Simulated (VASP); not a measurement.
Computed with PBE GGA, VASP's PBE PAW potentials (set 64) (plane waves; VASP 6.6.1).

VASP input:

**INCAR**
```
SYSTEM = SrO
PREC = Accurate; ENCUT = 520; LREAL = F
LASPH = T
EDIFF = 1E-6; NELM = 100; ALGO = Normal
LMAXMIX = 4
ISMEAR = 0; SIGMA = 0.05
GGA = PE
ISIF = 2
LWAVE = F; LCHARG = F
```

POSCAR:
```
SrO
5.285210
  0.0000000000   0.4964374169   0.5000000000
  0.4791911769   0.0000000000   0.5000000000
  0.4791911769   0.4964374169   0.0000000000
Sr O
1 1
Direct
  0.0000000000   0.0000000000   0.0000000000
  0.4868750000   0.5131250000   0.5131250000
```

**KPOINTS**
```
Automatic mesh
0
Gamma
8 8 8
0 0 0
```

POTCAR, in this order: Sr_sv O (PBE.64 set). Program: vasp_std.

The resulting files:

**OSZICAR**
```
       N       E                     dE             d eps       ncg     rms          rms(c)
DAV:   1     0.784906113354E+02    0.78491E+02   -0.88376E+03  2288   0.130E+03
DAV:   2    -0.106766590544E+02   -0.89167E+02   -0.82036E+02  3196   0.252E+02
DAV:   3    -0.141576013496E+02   -0.34809E+01   -0.34576E+01  2968   0.490E+01
DAV:   4    -0.142479774900E+02   -0.90376E-01   -0.90341E-01  3204   0.692E+00
DAV:   5    -0.142490339573E+02   -0.10565E-02   -0.10565E-02  3060   0.663E-01    0.162E+01
DAV:   6    -0.121586589138E+02    0.20904E+01   -0.10695E+01  2648   0.243E+01    0.193E+01
DAV:   7    -0.120399909666E+02    0.11867E+00   -0.63143E-01  2876   0.698E+00    0.109E+01
DAV:   8    -0.120318060900E+02    0.81849E-02   -0.13770E-01  2476   0.414E+00    0.881E-01
DAV:   9    -0.120326986576E+02   -0.89257E-03   -0.12799E-02  3332   0.956E-01    0.220E-01
DAV:  10    -0.120333985857E+02   -0.69993E-03   -0.10586E-03  2464   0.333E-01    0.553E-02
DAV:  11    -0.120335244727E+02   -0.12589E-03   -0.19492E-04  2756   0.122E-01    0.450E-02
DAV:  12    -0.120335413384E+02   -0.16866E-04   -0.23723E-05  2548   0.480E-02    0.239E-02
DAV:  13    -0.120335405075E+02    0.83089E-06   -0.30462E-06  2860   0.208E-02
   1 F= -.12033541E+02 E0= -.12033541E+02  d E =-.208263E-19
```

OUTCAR:
```
------------------------ aborting loop because EDIFF is reached ----------------------------------------
  FORCE on cell =-STRESS in cart. coord.  units (eV):
  Direction    XX          YY          ZZ          XY          YZ          ZX
  --------------------------------------------------------------------------------------
  Total        0.9793703     -0.1459840     -0.3059596      0.0000000      0.0000000      0.0000000
  in kB       44.6783819     -6.6597165    -13.9577237      0.0000000      0.0000000      0.0000000
  external PRESSURE =       8.0203139 kB  Pullay stress =       0.0000000 kB
  volume of cell :       35.12
      direct lattice vectors                 reciprocal lattice vectors
     0.000000000  2.623776000  2.642605000    -0.197423544  0.190565048  0.189207241
     2.532626000  0.000000000  2.642605000     0.197423544 -0.190565048  0.189207241
     2.532626000  2.623776000  0.000000000     0.197423544  0.190565048 -0.189207241
  FREE ENERGIE OF THE ION-ELECTRON SYSTEM (eV)
  ---------------------------------------------------
  free  energy   TOTEN  =       -12.0335405075 eV

  energy  without entropy=      -12.0335405075  energy(sigma->0) =      -12.03354051
```
(Selected blocks of OUTCAR.)

The compound is SrO in the rock salt structure. The cell was not relaxed at this level, atoms are displaced from their ideal sites.
